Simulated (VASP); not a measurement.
Calculation: LDA (Ceperley-Alder, Perdew-Zunger) with spin-orbit coupling, VASP's LDA PAW potentials (set 64) (plane waves; VASP).

VASP ran on this input.

KPOINTS:
```
K-points
0
G
6 6 6
0 0 0
```

### POSCAR
```
CaPd
1
    3.5056900000     0.0000000000     0.0000000000
    0.0000000000     3.5056900000     0.0000000000
    0.0000000000     0.0000000000     3.5056900000
Ca Pd
1 1
Direct
  0.0038910000  -0.0005150000   0.0013260000
  0.4961090000   0.5005150000   0.4986740000
```

### INCAR
```
NELM  =  100
GGA_COMPAT  =  .FALSE.
ENCUT  =  300
LSORBIT  =  .TRUE.
LWAVE  =  .FALSE.
PREC  =  Accurate
MAGMOM  =  6*0.0
LORBIT  =  11   # lm-projected
ISIF  =  2
LMAXMIX  =  4   # l cut-off of mixed one-centre charges
EDIFF  =  1E-6   # SCF stop (eV)
SYSTEM  =  CaPd
LREAL  =  .FALSE.
LCHARG  =  .FALSE.
SIGMA  =  0.05   # width (eV)
LNONCOLLINEAR  =  .TRUE.
ALGO  =  Normal   # blocked Davidson
ISMEAR  =  0   # Gaussian
LASPH  =  .TRUE.
```

POTCAR, in this order: Ca_sv Pd (LDA.64 set). Program: vasp_ncl.

What VASP printed:

**OUTCAR**
```
 ion  position               nearest neighbor table
   1  0.004  0.999  0.001-   2 3.01   2 3.02   2 3.02   2 3.03   2 3.04   2 3.05   2 3.06   2 3.06
  LATTYP: Found a simple cubic cell.
 ALAT       =     3.5056900000
 Subroutine PRICEL returns:
 Original cell was already a primitive cell.
 Subroutine GETGRP returns: Found  1 space group operations
The static configuration has the point symmetry C_1 .
The dynamic configuration has the point symmetry C_1 .
The overall configuration has the point symmetry C_1 .
 Subroutine INISYM returns: Found  1 space group operations
 Subroutine IBZKPT returns following result:
 Found    216 irreducible k-points:

 Following reciprocal coordinates:
            Coordinates               Weight
  0.000000  0.000000  0.000000      1.000000
  0.166667  0.000000  0.000000      1.000000
 -0.166667  0.000000  0.000000      1.000000
  0.000000  0.166667  0.000000      1.000000
  0.000000 -0.166667  0.000000      1.000000
  0.000000  0.000000  0.166667      1.000000
  0.000000  0.000000 -0.166667      1.000000
  0.333333  0.000000  0.000000      1.000000
 -0.333333  0.000000  0.000000      1.000000
  0.000000  0.333333  0.000000      1.000000
  0.000000 -0.333333  0.000000      1.000000
  0.000000  0.000000  0.333333      1.000000
  0.000000  0.000000 -0.333333      1.000000
  0.500000  0.000000  0.000000      1.000000
  0.000000  0.500000  0.000000      1.000000
  0.000000  0.000000  0.500000      1.000000
  0.166667  0.166667  0.000000      1.000000
 -0.166667 -0.166667  0.000000      1.000000
  0.000000  0.166667  0.166667      1.000000
  0.000000 -0.166667 -0.166667      1.000000
  0.166667  0.000000  0.166667      1.000000
 -0.166667  0.000000 -0.166667      1.000000
 -0.166667  0.166667  0.000000      1.000000
  0.166667 -0.166667  0.000000      1.000000
 -0.166667  0.000000  0.166667      1.000000
  0.166667  0.000000 -0.166667      1.000000
  0.000000 -0.166667  0.166667      1.000000
  0.000000  0.166667 -0.166667      1.000000
  0.333333  0.166667  0.000000      1.000000
 -0.333333 -0.166667  0.000000      1.000000
  0.000000  0.333333  0.166667      1.000000
  0.000000 -0.333333 -0.166667      1.000000
  0.166667  0.000000  0.333333      1.000000
 -0.166667  0.000000 -0.333333      1.000000
 -0.166667  0.333333  0.000000      1.000000
  0.166667 -0.333333  0.000000      1.000000
 -0.333333  0.000000  0.166667      1.000000
  0.333333  0.000000 -0.166667      1.000000
  0.000000  0.166667  0.333333      1.000000
  0.000000 -0.166667 -0.333333      1.000000
   k-points           NKPTS =    216   k-points in BZ     NKDIM =    216   number of bands    NBANDS=     28
   number of dos      NEDOS =    301   number of ions     NIONS =      2
   total plane-waves  NPLWV =   8000
   dimension x,y,z NGX =    20 NGY =   20 NGZ =   20
   dimension x,y,z NGXF=    40 NGYF=   40 NGZF=   40
   ions per type =               1   1
   PREC   = accura    normal or accurate (medium, high low for compatibility)
   ISTART =      0    job   : 0-new  1-cont  2-samecut
   ICHARG =      2    charge: 1-file 2-atom 10-const
   ISPIN  =      1    spin polarized calculation?
   LNONCOLLINEAR =      T non collinear calculations
   LSORBIT =      T    spin-orbit coupling
   INIWAV =      1    electr: 0-lowe 1-rand  2-diag
   ENCUT  =  300.0 eV  22.05 Ry    4.70 a.u.   4.95  4.95  4.95*2*pi/ulx,y,z
   NELM   =    100;   NELMIN=  2; NELMDL= -5     # of ELM steps
   EDIFF  = 0.1E-05   stopping-criterion for ELM
   LREAL  =      F    real-space projection
   NLSPLINE    = F    spline interpolate recip. space projectors
   LMAXMIX     =    4 max onsite mixed and CHGCAR
...
```

File OSZICAR:
```
       N       E                     dE             d eps       ncg     rms          rms(c)
DAV:   1     0.120777774144E+03    0.12078E+03   -0.73624E+03 12096   0.932E+02
DAV:   2    -0.392769889466E+01   -0.12471E+03   -0.12064E+03 13220   0.291E+02
DAV:   3    -0.100001405516E+02   -0.60724E+01   -0.59897E+01 21076   0.543E+01
DAV:   4    -0.101839599043E+02   -0.18382E+00   -0.18330E+00 16188   0.787E+00
DAV:   5    -0.101894766519E+02   -0.55167E-02   -0.55157E-02 17624   0.117E+00    0.452E+00
DAV:   6    -0.100818438403E+02    0.10763E+00   -0.19101E+00 13644   0.106E+01    0.237E+00
DAV:   7    -0.999651886156E+01    0.85325E-01   -0.35866E-01 13788   0.490E+00    0.140E+00
DAV:   8    -0.998656241867E+01    0.99564E-02   -0.34190E-02 16972   0.147E+00    0.492E-01
DAV:   9    -0.998498223833E+01    0.15802E-02   -0.70509E-03 15516   0.652E-01    0.137E-01
DAV:  10    -0.998497034649E+01    0.11892E-04   -0.64950E-04 16152   0.204E-01    0.362E-02
DAV:  11    -0.998497548347E+01   -0.51370E-05   -0.55308E-05 15896   0.687E-02    0.126E-02
DAV:  12    -0.998497525101E+01    0.23246E-06   -0.60839E-06 15360   0.244E-02
   1 F= -.99849753E+01 E0= -.99831144E+01  d E =-.372167E-02  mag=     0.0000    -0.0000    -0.0000
```

File OUTCAR:
```
------------------------ aborting loop because EDIFF is reached ----------------------------------------
  FORCE on cell =-STRESS in cart. coord.  units (eV):
  Direction    XX          YY          ZZ          XY          YZ          ZX
  --------------------------------------------------------------------------------------
  Total       -1.1757922     -1.1683887     -1.1691446     -0.0006304     -0.0002193      0.0016015
  in kB      -43.7240730    -43.4487607    -43.4768723     -0.0234432     -0.0081568      0.0595548
  external PRESSURE =     -43.5499020 kB  Pullay stress =       0.0000000 kB
  volume of cell :       43.08
      direct lattice vectors                 reciprocal lattice vectors
     3.505690000  0.000000000  0.000000000     0.285250550  0.000000000  0.000000000
     0.000000000  3.505690000  0.000000000     0.000000000  0.285250550  0.000000000
     0.000000000  0.000000000  3.505690000     0.000000000  0.000000000  0.285250550
 POSITION                                       TOTAL-FORCE (eV/Angst)
 -----------------------------------------------------------------------------------
      0.01364      3.50388      0.00465        -0.059538      0.007888     -0.020309
      1.73920      1.75465      1.74820         0.059538     -0.007888      0.020309
 -----------------------------------------------------------------------------------
    total drift:                                0.000415     -0.000047      0.000122
  FREE ENERGIE OF THE ION-ELECTRON SYSTEM (eV)
  ---------------------------------------------------
  free  energy   TOTEN  =        -9.9849752510 eV

  energy  without entropy=       -9.9812535846  energy(sigma->0) =       -9.98311442

 total charge

# of ion       s       p       d       tot
------------------------------------------
    1        2.074   5.844   0.262   8.180
    2        0.575   0.186   8.592   9.353
--------------------------------------------------
tot          2.649   6.030   8.855  17.534

 magnetization (x)

# of ion       s       p       d       tot
------------------------------------------
    1       -0.000   0.000   0.000   0.000
    2        0.000   0.000   0.000   0.000
--------------------------------------------------
tot          0.000   0.000   0.000   0.000

 magnetization (y)

# of ion       s       p       d       tot
------------------------------------------
    1       -0.000   0.000  -0.000  -0.000
    2        0.000   0.000  -0.000   0.000
--------------------------------------------------
tot         -0.000   0.000  -0.000  -0.000

 magnetization (z)

# of ion       s       p       d       tot
------------------------------------------
    1       -0.000  -0.000  -0.000  -0.000
    2       -0.000  -0.000  -0.000  -0.000
--------------------------------------------------
tot         -0.000  -0.000  -0.000  -0.000

 Ion:    1  E_soc:     -0.0065552

 Ion:    2  E_soc:     -0.0573787
```
(Selected blocks of OUTCAR.)

At this cut-off the stress carries a Pulay error, which pulls relaxed volumes low.

The structure comes from a computed database's CaPd entry; how it stands against other phases isn't given here. The cell was not relaxed at this level, atoms are displaced from their ideal sites. The run is one of a series of settings (GGA_COMPAT = .FALSE., LNONCOLLINEAR = .TRUE., LSORBIT = .TRUE., MAGMOM = 0.0 0.0 0.0 0.0 0.0 0.0, program vasp_ncl against the base run), some of them coarse on purpose.
